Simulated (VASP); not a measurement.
Given:

```
TiO2
1.0
    5.03738     0.00000     0.00000
    0.00000     8.99469     0.00000
    0.00000     0.00000     5.34066
Ti O
8 16
Direct
  0.13791   0.37103   0.40258
  0.86209   0.62897   0.59742
  0.36209   0.62897   0.90258
  0.63791   0.37103   0.09742
  0.63791   0.12897   0.59742
  0.36209   0.87103   0.40258
  0.86209   0.87103   0.09742
  0.13791   0.12897   0.90258
  0.46471   0.26971   0.38999
  0.53529   0.73029   0.61001
  0.03529   0.73029   0.88999
  0.96471   0.26971   0.11001
  0.96471   0.23029   0.61001
  0.03529   0.76971   0.38999
  0.53529   0.76971   0.11001
  0.46471   0.23029   0.88999
  0.81663   0.01048   0.85119
  0.18337   0.98952   0.14881
  0.68337   0.98952   0.35119
  0.31663   0.01048   0.64881
  0.31663   0.48952   0.14881
  0.68337   0.51048   0.85119
  0.18337   0.51048   0.64881
  0.81663   0.48952   0.35119
```

The numbers are results of PBE GGA, VASP's PBE PAW potentials (set 64) (plane waves; VASP), not measurements. Numerical set-up: LREAL = Auto, 400 eV cut-off, 3×2×3 Γ-centred mesh, Gaussian smearing of 0.010 eV, potentials Ti_sv O.

At this cut-off the stress carries a Pulay error, which pulls relaxed volumes low.

The ions, cell shape and volume at an external pressure of 10.0 GPa are relaxed. Which structure does the run end with?

```
TiO2
1.0
    5.03745     0.00000     0.00000
    0.00000     9.04496     0.00000
    0.00000     0.00000     5.37277
Ti O
8 16
Direct
  0.13725   0.37071   0.40344
  0.86275   0.62929   0.59656
  0.36275   0.62929   0.90344
  0.63725   0.37071   0.09656
  0.63725   0.12929   0.59656
  0.36275   0.87071   0.40344
  0.86275   0.87071   0.09656
  0.13725   0.12929   0.90344
  0.46098   0.26656   0.38491
  0.53902   0.73344   0.61509
  0.03902   0.73344   0.88491
  0.96098   0.26656   0.11509
  0.96098   0.23344   0.61509
  0.03902   0.76656   0.38491
  0.53902   0.76656   0.11509
  0.46098   0.23344   0.88491
  0.80950   0.00861   0.84964
  0.19050   0.99139   0.15036
  0.69050   0.99139   0.34964
  0.30950   0.00861   0.65036
  0.30950   0.49139   0.15036
  0.69050   0.50861   0.84964
  0.19050   0.50861   0.65036
  0.80950   0.49139   0.34964
```
Space group Pbca (61), at a tolerance of 0.03 Å.

How do energy and volume change from the first to the last step?

The energy (σ→0) changes by -13.2 meV/atom and the volume by +1.2 %, in 33 ionic steps.

The structure is brookite, from a computed database's TiO2 entry. The starting cell is already compressed, with a pressure of 15.6 GPa at the first step, so it expands as the run relaxes it to an external pressure of 10 GPa. Symmetry was kept, so distortions that lower it aren't found. The run is one of a series of settings (EDIFFG = -0.01, IBRION = 2, ISIF = 3, NSW = 50, PSTRESS = 100 against the base run), some of them coarse on purpose.
